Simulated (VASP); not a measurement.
OSZICAR of a VASP run on Ho (hcp):

File OSZICAR:
```
       N       E                     dE             d eps       ncg     rms          rms(c)
DAV:   1     0.891277600168E+02    0.89128E+02   -0.82991E+03  2197   0.128E+03
DAV:   2     0.986267040884E+00   -0.88141E+02   -0.86794E+02  2836   0.541E+02
DAV:   3    -0.383070124495E+01   -0.48170E+01   -0.46017E+01  3292   0.925E+01
DAV:   4    -0.408159241846E+01   -0.25089E+00   -0.23477E+00  3452   0.131E+01
DAV:   5    -0.408879730656E+01   -0.72049E-02   -0.71417E-02  3319   0.228E+00    0.237E+01
DAV:   6    -0.409574521105E+01   -0.69479E-02   -0.26182E-02  3347   0.211E+00    0.141E+01
DAV:   7    -0.410835510903E+01   -0.12610E-01   -0.47113E-02  3239   0.296E+00    0.298E-01
DAV:   8    -0.410833317931E+01    0.21930E-04   -0.27335E-03  2842   0.563E-01    0.718E-02
DAV:   9    -0.410837896614E+01   -0.45787E-04   -0.23176E-04  3347   0.173E-01    0.355E-02
DAV:  10    -0.410837617212E+01    0.27940E-05   -0.35442E-05  3331   0.627E-02    0.522E-02
DAV:  11    -0.410837727197E+01   -0.10999E-05   -0.41813E-06  3041   0.175E-02    0.337E-03
DAV:  12    -0.410837744490E+01   -0.17293E-06   -0.32166E-07  2297   0.661E-03    0.169E-03
DAV:  13    -0.410837744555E+01   -0.64620E-09   -0.44174E-08  1763   0.474E-03
   1 F= -.41083774E+01 E0= -.41072865E+01  d E =-.410838E+01
       N       E                     dE             d eps       ncg     rms          rms(c)
DAV:   1    -0.411074955845E+01   -0.23721E-02   -0.83950E-02  2935   0.261E+00    0.197E-01
DAV:   2    -0.410969365337E+01    0.10559E-02   -0.23587E-03  3143   0.629E-01    0.115E-01
DAV:   3    -0.410918483881E+01    0.50881E-03   -0.60520E-04  3520   0.233E-01    0.665E-02
DAV:   4    -0.410918307736E+01    0.17615E-05   -0.90842E-05  3115   0.765E-02    0.276E-02
DAV:   5    -0.410918307790E+01   -0.53979E-09   -0.42273E-06  3678   0.227E-02    0.429E-03
DAV:   6    -0.410918299775E+01    0.80155E-07   -0.19050E-07  2218   0.397E-03
   2 F= -.41091830E+01 E0= -.41081610E+01  d E =-.805552E-03
       N       E                     dE             d eps       ncg     rms          rms(c)
DAV:   1    -0.411081618480E+01   -0.16331E-02   -0.73372E-02  2890   0.244E+00    0.184E-01
DAV:   2    -0.410988447346E+01    0.93171E-03   -0.20645E-03  3130   0.592E-01    0.109E-01
DAV:   3    -0.410943764307E+01    0.44683E-03   -0.52967E-04  3520   0.218E-01    0.641E-02
DAV:   4    -0.410943578415E+01    0.18589E-05   -0.80055E-05  3104   0.719E-02    0.262E-02
DAV:   5    -0.410943575194E+01    0.32209E-07   -0.37432E-06  3630   0.213E-02    0.436E-03
DAV:   6    -0.410943567897E+01    0.72974E-07   -0.18997E-07  2252   0.401E-03
   3 F= -.41094357E+01 E0= -.41085215E+01  d E =-.105823E-02
```

Q: Which electronic solver shows in the log?

A: It is blocked Davidson (ALGO = Normal, or the opening steps of other solvers). The INCAR had ALGO = Normal.

Q: Can the final energy be trusted as converged?

A: The run converged. It stopped with EDIFF = 1E-7, NELM = 100, NSW = 30 and EDIFFG = -0.01 after 3 ionic steps (optB86b-vdW, plane waves, VASP's PBE PAW potentials (set 64)). The 4f electrons are frozen in the core of the lanthanide potential, so the 4f levels and their magnetism are missing.

The compound is Ho in the hcp structure. This cell is one point of a volume scan, at 1.06 of the reference volume. Symmetry was kept, so distortions that lower it aren't found.
